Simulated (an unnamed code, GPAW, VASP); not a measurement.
Code comparison for Cu2As (P4/nmm, 6 atoms in the cell)

Self-consistent single point, at a second geometry (lattice scaled by 0.98). First geometry:

```yaml
crystal:
  lattice:
    - [3.73659, 0.00000, 0.00000]
    - [0.00000, 3.73659, 0.00000]
    - [0.00000, 0.00000, 5.82176]
  atoms:
    - { symbol: Cu, position: [0.50000, 0.50000, 0.00000] }
    - { symbol: Cu, position: [0.00000, 0.00000, 0.00000] }
    - { symbol: Cu, position: [0.50000, 0.00000, 0.29996] }
    - { symbol: Cu, position: [0.00000, 0.50000, 0.70004] }
    - { symbol: As, position: [0.50000, 0.00000, 0.71301] }
    - { symbol: As, position: [0.00000, 0.50000, 0.28699] }
```

Shared settings, as the unnamed code writes them: kpoints.mp_grid.grid = 7 7 5; scf.occupations.method = fermi_dirac; scf.occupations.width = 0.1 eV. Potentials and cutoffs stand in the table.

```tsv
code	model	ΔF from the first geometry (meV/atom)	pressure (GPa)	largest force (eV/Å)	cutoff
unnamed code	PBEsol, default PAW files made with PBE	31.0	11.29	0.461	420 eV
GPAW	PBEsol, GPAW PAW datasets PBEsol (made by gpaw-setup)	39.6	12.67	0.506	800 eV
VASP	PBEsol, VASP's PBE PAW potentials (set 64)	34.3	10.27	0.477	300 eV
```

For GPAW (by 0.5 GPa) and VASP (by 1.7 GPa) the energy change implies a higher mean pressure, against the two pressures, than for the unnamed code. For VASP, at 300 eV, this is a sign of finite-basis (Pulay) stress. For GPAW, at 800 eV, the cause is open: its FFT grid also changed between the geometries, from 28×28×40 to 24×24×40 points, which can shift the energy change.

Size of the force on each atom (eV/Å): Sizes of forces hide their directions.

```json
[
 {"code": "unnamed code", "Cu1": "0.000", "Cu2": "0.000", "Cu3": "0.113", "Cu4": "0.113", "As5": "0.461", "As6": "0.461"},
 {"code": "GPAW", "Cu1": "0.000", "Cu2": "0.000", "Cu3": "0.153", "Cu4": "0.153", "As5": "0.506", "As6": "0.506"},
 {"code": "VASP", "Cu1": "0.000", "Cu2": "0.000", "Cu3": "0.127", "Cu4": "0.127", "As5": "0.477", "As6": "0.477"}
]
```

No clean gap comes from the unnamed code, GPAW and VASP: levels at the Fermi energy touch, overlap or are partly filled at this smearing.

On the unnamed code's run: spin polarisation is off.

The spread over the programs that give each value: ΔF from the first geometry within 8.6 meV/atom; pressure within 2.40 GPa; largest force within 0.045 eV/Å.

The unnamed code's pressure is given at a fixed set of plane waves, as the other plane-wave codes print theirs; with its correction for the finite basis it is 11.39 GPa.

VASP's run is marked for a possible Pulay error in its stress at this cutoff; no cutoff test was made.

The starting cell comes from a database of computed structures (which also holds hypothetical and non-ambient phases and stackings), without a prior relaxation at this level. Its lattice was rescaled by a random factor within 2.5 % of one. For this run, on top of that: lattice scaled by 0.98.

Left out of this page: Quantum ESPRESSO, CP2K, FLEUR and SIESTA (not drawn, or without a comparable value).

Keys are those of the unnamed code.
